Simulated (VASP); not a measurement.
A convergence study with VASP on TbN (space group I4mm): a few settings are varied, all else stays as given below, so the limit is that of these other settings. The cell's lengths are 1 % over those of the tabulated start and one atom is moved, so it is off equilibrium.

```
TbN
1.0
    0.00000     2.48730     2.48730
    2.48730     0.00000     2.48730
    2.48730     2.48730     0.00000
Tb N
1 1
Direct
  0.50000   0.50000   0.50000
  0.98782   0.01218   0.01218
```

The numbers are results of PBEsol GGA, VASP's PBE PAW potentials (set 64) (plane waves; VASP), not measurements. The last row used: 900 eV cut-off, 8×8×8 Γ-centred mesh, Gaussian smearing of 0.050 eV, potentials Tb_3 N_h.

The 4f electrons are frozen in the core of the lanthanide potential, so 4f levels, which can set the real gap, and their magnetism are missing. Energies of different potentials or hybrids have different zeros.

```
setting                       E (eV/atom)  pressure (GPa)  plane waves
----------------------------  -----------  --------------  -----------
ENCUT = 300, POTCAR Tb_3 N        -8.5784          -21.97          380
ENCUT = 400, POTCAR Tb_3 N        -8.5782          -10.35          568
ENCUT = 520, POTCAR Tb_3 N     (withheld)           -8.04          869
ENCUT = 700, POTCAR Tb_3 N        -8.5792           -8.14         1311
ENCUT = 900, POTCAR Tb_3 N        -8.5804           -7.98         1917
ENCUT = 300, POTCAR Tb_3 N_s      -8.5800           -8.65          380
ENCUT = 400, POTCAR Tb_3 N_s      -8.5805           -8.04          568
ENCUT = 520, POTCAR Tb_3 N_s      -8.5815           -8.03          869
ENCUT = 700, POTCAR Tb_3 N_s      -8.5816           -7.97         1311
ENCUT = 900, POTCAR Tb_3 N_s      -8.5817           -7.96         1917
ENCUT = 300, POTCAR Tb_3 N_h      -8.2992          -62.16          380
ENCUT = 400, POTCAR Tb_3 N_h   (withheld)      (withheld)          568
ENCUT = 520, POTCAR Tb_3 N_h      -8.5115          -23.80          869
ENCUT = 700, POTCAR Tb_3 N_h      -8.5744          -11.01         1311
ENCUT = 900, POTCAR Tb_3 N_h      -8.5819           -8.13         1917
```

Problem. Fill in the missing entries.

Solution. 
- ENCUT = 400, POTCAR Tb_3 N_h, E (eV/atom): -8.3484
- ENCUT = 400, POTCAR Tb_3 N_h, pressure (GPa): -43.64
- ENCUT = 520, POTCAR Tb_3 N, E (eV/atom): -8.5765

Left out are rungs that failed or repeat a setting and relaxations that didn't move; long series are thinned to 24 rows.

The structure comes from a computed database's TbN entry; how it stands against other phases isn't given here. The cell was not relaxed at this level.
